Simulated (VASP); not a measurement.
Level of theory: PBE GGA, VASP's PBE PAW potentials (set 64) (plane waves; VASP).

VASP input:

### POSCAR
```
ZnSiP2
1
   -2.7000000000     2.7000000000     5.2200000000
    2.7000000000    -2.7000000000     5.2200000000
    2.7000000000     2.7000000000    -5.2200000000
Zn Si P
2 2 4
Direct
  0.0000000000   0.0000000000   0.0000000000
  0.7500000000   0.2500000000   0.5000000000
  0.5000000000   0.5000000000   0.0000000000
  0.2500000000   0.7500000000   0.5000000000
  0.8750000000   0.8560000000   0.4810000000
  0.1440000000   0.6250000000   0.0190000000
  0.3750000000   0.3940000000   0.5190000000
  0.6060000000   0.1250000000   0.9810000000
```

File KPOINTS:
```
Automatic mesh
0
Gamma
6 6 6
0 0 0
```

**INCAR**
```
# general
SYSTEM  = ZnSiP2
PREC    = Accurate
ENCUT   = 300
LREAL   = .FALSE.
LASPH   = .TRUE.

# electronic loop
EDIFF   = 1E-6
NELM    = 100
ALGO    = Normal
LMAXMIX = 4

# smearing
ISMEAR  = 0
SIGMA   = 0.3

# functional
GGA     = PE

# ions
ISIF    = 2

# output
LWAVE   = .FALSE.
LCHARG  = .FALSE.
```

POTCAR, in this order: Zn Si P (PBE.64 set). Program: vasp_std.

The run wrote:

**OSZICAR**
```
       N       E                     dE             d eps       ncg     rms          rms(c)
DAV:   1     0.237834867662E+03    0.23783E+03   -0.16920E+04  1860   0.114E+03
DAV:   2    -0.174845756005E+02   -0.25532E+03   -0.24897E+03  2064   0.276E+02
DAV:   3    -0.380257812707E+02   -0.20541E+02   -0.20432E+02  2266   0.864E+01
DAV:   4    -0.384889335451E+02   -0.46315E+00   -0.46239E+00  2232   0.137E+01
DAV:   5    -0.385012325990E+02   -0.12299E-01   -0.12297E-01  2383   0.206E+00    0.120E+01
DAV:   6    -0.372261842517E+02    0.12750E+01   -0.37946E+00  2556   0.503E+01    0.816E+00
DAV:   7    -0.371851521721E+02    0.41032E-01   -0.30020E+00  2105   0.983E+00    0.365E+00
DAV:   8    -0.371735564034E+02    0.11596E-01   -0.68969E-02  2625   0.213E+00    0.150E+00
DAV:   9    -0.371707428998E+02    0.28135E-02   -0.32411E-02  2445   0.223E+00    0.203E-01
DAV:  10    -0.371705221412E+02    0.22076E-03   -0.32891E-03  2764   0.894E-01    0.148E-01
DAV:  11    -0.371707822941E+02   -0.26015E-03   -0.89899E-04  2217   0.162E-01    0.561E-02
DAV:  12    -0.371708115733E+02   -0.29279E-04   -0.39752E-05  2427   0.515E-02    0.259E-02
DAV:  13    -0.371708254496E+02   -0.13876E-04   -0.61349E-05  2829   0.726E-02    0.985E-03
DAV:  14    -0.371708243871E+02    0.10625E-05   -0.15695E-05  2428   0.530E-02    0.660E-03
DAV:  15    -0.371708249038E+02   -0.51670E-06   -0.28107E-06  1751   0.916E-03
   1 F= -.37170825E+02 E0= -.37170814E+02  d E =-.222031E-04
```

OUTCAR:
```
------------------------ aborting loop because EDIFF is reached ----------------------------------------
  FORCE on cell =-STRESS in cart. coord.  units (eV):
  Direction    XX          YY          ZZ          XY          YZ          ZX
  --------------------------------------------------------------------------------------
  Total        1.1845051      1.1845051      1.5025954      0.0000000      0.0000000     -0.0000000
  in kB       12.4677905     12.4677905     15.8159256      0.0000000      0.0000000     -0.0000000
  external PRESSURE =      13.5838355 kB  Pullay stress =       0.0000000 kB
  volume of cell :      152.22
      direct lattice vectors                 reciprocal lattice vectors
    -2.700000000  2.700000000  5.220000000     0.000000000  0.185185185  0.095785441
     2.700000000 -2.700000000  5.220000000     0.185185185  0.000000000  0.095785441
     2.700000000  2.700000000 -5.220000000     0.185185185  0.185185185  0.000000000
 POSITION                                       TOTAL-FORCE (eV/Angst)
 -----------------------------------------------------------------------------------
      0.00000      0.00000      0.00000         0.000000     -0.000000      0.000000
     -0.00000      2.70000      2.61000         0.000000     -0.000000     -0.000000
      0.00000      0.00000      5.22000         0.000000     -0.000000     -0.000000
      2.70000     -0.00000      2.61000         0.000000     -0.000000     -0.000000
      1.24740      1.35000      6.52500         0.121410     -0.000000      0.000000
      1.35000     -1.24740      3.91500         0.000000     -0.121410     -0.000000
      1.45260      1.35000      1.30500        -0.121410     -0.000000     -0.000000
      1.35000      3.94740     -1.30500         0.000000      0.121410      0.000000
 -----------------------------------------------------------------------------------
    total drift:                               -0.000044     -0.000044     -0.000051
  FREE ENERGIE OF THE ION-ELECTRON SYSTEM (eV)
  ---------------------------------------------------
  free  energy   TOTEN  =       -37.1708249038 eV

  energy  without entropy=      -37.1708027007  energy(sigma->0) =      -37.17081380
```
(Selected blocks of OUTCAR.)

At this cut-off the stress carries a Pulay error, which pulls relaxed volumes low.

The structure is a typed ZnSiP2 crystal. The cell was not relaxed at this level. The run is one of a series of settings (SIGMA = 0.3 against the base run), some of them coarse on purpose.
